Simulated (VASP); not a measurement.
Given:

```
CELL_PARAMETERS angstrom
      3.89223     0.00000     0.00000
      0.00000     3.89223     0.00000
      0.00000     0.00000    26.02101
ATOMIC_POSITIONS crystal
  Li 0.00000 0.50000 0.34135
  Li 0.50000 0.00000 0.44711
  Li 0.00000 0.50000 0.55288
  Li 0.50000 0.00000 0.65865
  Br 0.00000 0.50000 0.44711
  Br 0.50000 0.00000 0.34135
  Br 0.00000 0.50000 0.65865
  Br 0.50000 0.00000 0.55288
```

Level of theory: PBE GGA, VASP's PBE PAW potentials (set 64) (plane waves; VASP). Run with PREC = Normal, EDIFF = 1E-5, 450 eV cut-off, 5×5×1 Γ-centred mesh, Gaussian smearing of 0.050 eV, potentials Li_sv Br.

At this cut-off the stress carries a Pulay error, which pulls relaxed volumes low.

**Question.** The ions are relaxed. Which structure does the run end with?

**Answer.** 
```
CELL_PARAMETERS angstrom
      3.89223     0.00000     0.00000
      0.00000     3.89223     0.00000
      0.00000     0.00000    26.02101
ATOMIC_POSITIONS crystal
  Li 0.00000 0.50000 0.34851
  Li 0.50000 0.00000 0.44130
  Li 0.00000 0.50000 0.55870
  Li 0.50000 0.00000 0.65149
  Br 0.00000 0.50000 0.44754
  Br 0.50000 0.00000 0.33824
  Br 0.00000 0.50000 0.66176
  Br 0.50000 0.00000 0.55246
```

**Question.** How much energy does the relaxation gain?

**Answer.** The energy (σ→0) changes by -9.6 meV/atom, in 11 ionic steps.

```
step  E(σ→0) (eV)  max force (eV/Å)  pressure (GPa)  volume (Å³)
----  -----------  ----------------  --------------  -----------
1        -26.3597             0.288           -0.41       394.20
2        -26.3733             0.256           -0.42       394.20
3        -26.4034             0.160           -0.44       394.20
4        -26.4128             0.144           -0.48       394.20
5        -26.4176             0.121           -0.46       394.20
6        -26.4219             0.109           -0.46       394.20
7        -26.4289             0.077           -0.46       394.20
8        -26.4301             0.153           -0.45       394.20
9        -26.4316             0.101           -0.46       394.20
10       -26.4358             0.051           -0.43       394.20
11       -26.4365             0.022           -0.38       394.20
```

The cell is a thin slab with vacuum, built from LiBr (rock salt): (100) face.
